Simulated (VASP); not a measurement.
All values below come from PBE GGA, VASP's PBE PAW potentials (set 64) (plane waves; VASP).

VASP input:

KPOINTS:
```
Regular mesh
0
Gamma
  14 14 14
0 0 0
```

INCAR:
```
! general
SYSTEM=Al
PREC  =Accurate
ENCUT =400
LREAL =.False.
LASPH =.True.

! electronic loop
EDIFF =1E-8
NELM  =100
ALGO  =Normal

! smearing
ISMEAR=1
SIGMA =0.1

! functional
GGA   =PE

! ions
IBRION=1
NSW   =30
ISIF  =2
EDIFFG=-0.001

! output
LWAVE =.False.
LCHARG=.False.
```

**POSCAR**
```
Al
1
    0.0000000000     2.0442697398     2.0442697398
    2.0442697398    -0.0000000000     2.0442697398
    2.0442697398     2.0442697398    -0.0000000000
Al
1
Direct
  0.0000000000   0.0000000000   0.0000000000
```

POTCAR, in this order: Al (PBE.64 set). Program: vasp_std.

The run wrote:

File OSZICAR:
```
       N       E                     dE             d eps       ncg     rms          rms(c)
DAV:   1    -0.220195879121E+01   -0.22020E+01   -0.74996E+02  1205   0.252E+02
DAV:   2    -0.374260939775E+01   -0.15407E+01   -0.14486E+01  1380   0.257E+01
DAV:   3    -0.375420600544E+01   -0.11597E-01   -0.11585E-01  1355   0.264E+00
DAV:   4    -0.375424210452E+01   -0.36099E-04   -0.36099E-04  1435   0.144E-01
DAV:   5    -0.375424226698E+01   -0.16246E-06   -0.16332E-06  1370   0.790E-03    0.125E+00
DAV:   6    -0.374127106342E+01    0.12971E-01   -0.18937E-03  1260   0.323E-01    0.729E-01
DAV:   7    -0.373181058615E+01    0.94605E-02   -0.56450E-03  1240   0.521E-01    0.141E-01
DAV:   8    -0.373180569959E+01    0.48866E-05   -0.26578E-05  1300   0.543E-02    0.725E-03
DAV:   9    -0.373180425512E+01    0.14445E-05   -0.11283E-06  1320   0.701E-03    0.129E-03
DAV:  10    -0.373180384431E+01    0.41082E-06   -0.63364E-09  1400   0.813E-04    0.636E-04
DAV:  11    -0.373180375295E+01    0.91361E-07   -0.29889E-10   750   0.170E-04    0.525E-05
DAV:  12    -0.373180375963E+01   -0.66813E-08   -0.26016E-11   690   0.403E-05
   1 F= -.37318038E+01 E0= -.37318284E+01  d E =-.373180E+01
```

File OUTCAR:
```
------------------------ aborting loop because EDIFF is reached ----------------------------------------
  FORCE on cell =-STRESS in cart. coord.  units (eV):
  Direction    XX          YY          ZZ          XY          YZ          ZX
  --------------------------------------------------------------------------------------
  Total       -0.3036802     -0.3036802     -0.3036802      0.0000000     -0.0000000      0.0000000
  in kB      -28.4762294    -28.4762294    -28.4762294      0.0000000     -0.0000000      0.0000000
  external PRESSURE =     -28.4762294 kB  Pullay stress =       0.0000000 kB
  volume of cell :       17.09
      direct lattice vectors                 reciprocal lattice vectors
     0.000000000  2.044269740  2.044269740    -0.244586118  0.244586118  0.244586118
     2.044269740  0.000000000  2.044269740     0.244586118 -0.244586118  0.244586118
     2.044269740  2.044269740  0.000000000     0.244586118  0.244586118 -0.244586118
 POSITION                                       TOTAL-FORCE (eV/Angst)
 -----------------------------------------------------------------------------------
      0.00000      0.00000      0.00000        -0.000000     -0.000000     -0.000000
 -----------------------------------------------------------------------------------
    total drift:                               -0.000000     -0.000000     -0.000000
  FREE ENERGIE OF THE ION-ELECTRON SYSTEM (eV)
  ---------------------------------------------------
  free  energy   TOTEN  =        -3.7318037596 eV

  energy  without entropy=       -3.7318776014  energy(sigma->0) =       -3.73182837

 reached required accuracy - stopping structural energy minimisation
```
(Selected blocks of OUTCAR.)

OUTCAR:
```
 val. band max:        7.5606026315   @ k =  -0.2857   0.5000   0.2143

 cond. band min:       7.6306415154   @ k =  -0.3571   0.4286   0.2143


 Fermi energy:         7.6142129059

 k-point     1 :       0.0000    0.0000    0.0000
  band No.  band energies     occupation
      1      -3.2549      2.00000
      2      20.0692      0.00000
      3      20.0692      0.00000
      4      20.0692      0.00000
      5      21.2989      0.00000

 k-point     2 :       0.0714    0.0000    0.0000
  band No.  band energies     occupation
      1      -3.1194      2.00000
      2      17.9157      0.00000
      3      19.5671      0.00000
      4      19.5671      0.00000
      5      22.0079      0.00000

 k-point     3 :       0.1429    0.0000    0.0000
  band No.  band energies     occupation
      1      -2.7136      2.00000
      2      15.0823      0.00000
      3      18.9186      0.00000
      4      18.9186      0.00000
      5      21.9565      0.00000

 k-point     4 :       0.2143    0.0000    0.0000
  band No.  band energies     occupation
      1      -2.0398      2.00000
      2      12.3265      0.00000
      3      18.4496      0.00000
      4      18.4496      0.00000
      5      21.7466      0.00000

 k-point     5 :       0.2857    0.0000    0.0000
  band No.  band energies     occupation
      1      -1.1016      2.00000
      2       9.7390      0.00000
      3      18.1973      0.00000
      4      18.1973      0.00000
      5      21.4618      0.00000

 k-point     6 :       0.3571    0.0000    0.0000
  band No.  band energies     occupation
      1       0.0960      2.00000
      2       7.3526      2.00136
      3      18.1694      0.00000
      4      18.1694      0.00000
      5      20.3696      0.00000

 k-point     7 :       0.4286    0.0000    0.0000
  band No.  band energies     occupation
      1       1.5470      2.00000
      2       5.1852      2.00000
      3      18.3651      0.00000
...
```

The crystal is Al in the fcc structure, a metal: the space between the printed band maximum and minimum comes from the finite k-mesh and is no real gap. This cell is one point of a volume scan, at 1.04 of the reference volume. The start is the result of an earlier pass.
